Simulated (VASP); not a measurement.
Computed with PBE GGA, VASP's PBE PAW potentials (set 64) (plane waves; VASP).

Input for VASP

### KPOINTS
```
Automatic mesh
0
Gamma
5 5 1
0 0 0
```

File POSCAR:
```
Ir16HO
1
    5.4755939291     0.0000000000     0.0000000000
    0.0000000000     5.4755939291    -0.0000000000
   -0.0000000000    -0.0000000000    19.9237900997
Ir O H
16 1 1
Direct
  0.2500000000   0.2482285973   0.3580675340
  0.7500000000   0.2506791241   0.3581527650
  0.2500000000   0.7517714027   0.3580675340
  0.7500000000   0.7493208759   0.3581527650
  0.9994986433   1.0000000000   0.4503336463
  0.5005013567   1.0000000000   0.4503336463
  0.0006508420   0.5000000000   0.4499463064
  0.4993491580   0.5000000000   0.4499463064
  0.2500000000   0.2497125698   0.5496164027
  0.7500000000   0.2461113816   0.5497901672
  0.2500000000   0.7502874302   0.5496164027
  0.7500000000   0.7538886184   0.5497901672
  0.9861933737   1.0000000000   0.6470301322
  0.5138066263   1.0000000000   0.6470301322
  0.9989491942   0.5000000000   0.6402929107
  0.5010508058   0.5000000000   0.6402929107
  0.2500000000   1.0000000000   0.7216179572
  0.2500000000   1.0000000000   0.7701513139
```

### INCAR
```
! general
SYSTEM  = Ir16HO
PREC    = Normal
ENCUT   = 400
LREAL   = .FALSE.   ! projection in real space or not
LASPH   = .TRUE.

! electronic loop
EDIFF   = 1E-5
NELM    = 100
NELMIN  = 4
ALGO    = Normal
LMAXMIX = 6   ! l cut-off of mixed one-centre charges

! smearing
ISMEAR  = 1   ! Methfessel-Paxton
SIGMA   = 0.1   ! width (eV)

! functional
GGA     = PE   ! PBE

! ions
IBRION  = 2
NSW     = 120
ISIF    = 2   ! forces and stress, cell fixed
EDIFFG  = -0.03   ! ionic stop

! output
LWAVE   = .TRUE.
LCHARG  = .FALSE.

! other
LDIPOL  = .TRUE.
IDIPOL  = 3
DIPOL   = 0.5 0.5 0.5
```

POTCAR, in this order: Ir O H (PBE.64 set). Program: vasp_std.

At this cut-off the stress carries a Pulay error, which pulls relaxed volumes low. Unless said otherwise, spin-orbit coupling is left out, though it shifts the bands of the heavy elements here.

**Question.** Predict the energy per atom (σ→0), band gap (on the k-mesh).

**Answer.** 
```yaml
energy per atom (σ→0): -7.852 eV/atom
band gap (on the k-mesh): none (metal, semimetal or under 0.01 eV)
```

### OSZICAR
```
...
  14 F= -.14134493E+03 E0= -.14134343E+03  d E =-.124646E-03
       N       E                     dE             d eps       ncg     rms          rms(c)
DAV:   1    -0.141344967621E+03   -0.28666E-04   -0.25412E-02  1620   0.486E-01    0.319E-02
DAV:   2    -0.141345010059E+03   -0.42438E-04   -0.55837E-04  2312   0.103E-01    0.372E-02
DAV:   3    -0.141345030659E+03   -0.20600E-04   -0.10872E-04  1888   0.721E-02    0.543E-02
DAV:   4    -0.141345006917E+03    0.23742E-04   -0.69339E-05  1344   0.671E-02    0.306E-02
DAV:   5    -0.141345006229E+03    0.68800E-06   -0.13477E-05  1014   0.273E-02
  15 F= -.14134501E+03 E0= -.14134349E+03  d E =-.737519E-04
```

The cell is a thin slab with vacuum, built from Ir (fcc): (100) face, OH adsorbed on a bridge site. The symmetry of the start keeps the OH upright, so a tilted OH, which may lie lower, was not tried.
